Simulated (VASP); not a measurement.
These are LDA (Ceperley-Alder, Perdew-Zunger), VASP's LDA PAW potentials (set 64) (plane waves; VASP 6.6.1) values and carry that method's errors.

VASP ran on this input.

**POSCAR**
```
Mg2Si
1
   -0.0000000000     3.0504652399     3.0504652399
    3.0504652399     0.0000000000     3.0504652399
    3.0504652399     3.0504652399     0.0000000000
Mg Si
2 1
Direct
  0.2500000000   0.2500000000   0.2500000000
  0.7500000000   0.7500000000   0.7500000000
  0.0000000000   0.0000000000   0.0000000000
```

**KPOINTS**
```
Regular mesh
0
G
 9 9 9
0 0 0
```

INCAR:
```
# general
SYSTEM  = Mg2Si
PREC    = Accurate
ENCUT   = 500
LREAL   = .FALSE.
LASPH   = .TRUE.

# electronic loop
EDIFF   = 1E-6
NELM    = 100
ALGO    = Normal

# smearing
ISMEAR  = 1
SIGMA   = 0.1

# ions
IBRION  = 2
NSW     = 40
ISIF    = 3
EDIFFG  = -0.02
PSTRESS = 50

# output
LWAVE   = .FALSE.
LCHARG  = .FALSE.
```

POTCAR, in this order: Mg Si (LDA.64 set). Program: vasp_std.

### Question
What will the output report for the number of irreducible k-points (NKPTS), largest plane-wave count, number of space-group operations, FFT grid (NGX, NGY, NGZ)?

### Answer

```
Property                                       Value
--------------------------------------  ------------
number of irreducible k-points (NKPTS)            35
largest plane-wave count                        1459
number of space-group operations                  48
FFT grid (NGX, NGY, NGZ)                32 × 32 × 32
```

The compound is Mg2Si in the antifluorite structure. It was relaxed first under an external pressure of 5 GPa.
